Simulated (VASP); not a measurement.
Input:

```xyz
2
Lattice="0.0000 2.1710 2.1710 2.1710 0.0000 2.1710 2.1710 2.1710 0.0000" Properties=species:S:1:pos:R:3 pbc="T T T"
N      2.1710     2.1710     2.1710
W      0.0000     0.0000     0.0000
```

Level of theory: r2SCAN meta-GGA, VASP's PBE PAW potentials (set 64) (plane waves; VASP 6.6.1). Run with 520 eV cut-off, 16×16×16 Γ-centred mesh, tetrahedra with Blöchl corrections, potentials N W_sv.

Unless said otherwise, spin-orbit coupling is left out, though it shifts the bands of the heavy elements here.

Problem. Estimate the energy per atom (σ→0), band gap (over mesh and band path) with the smallest direct gap where there is one.

Solution. 
```json
{
 "band gap (over mesh and band path)": "none (metal, semimetal or under 0.01 eV)",
 "energy per atom (σ→0)": "-29.925 eV/atom"
}
```

The absolute energy has meaning only against runs of the same code, potentials and settings.

The structure comes from a measured WN entry (Fm-3m) of the Crystallography Open Database, whose conditions weren't checked. It was relaxed first, which changed the volume by +16 %. The electron count is odd and the run is not spin-polarised, which forces a metal. VASP warned that the highest band is occupied, so more bands are needed.
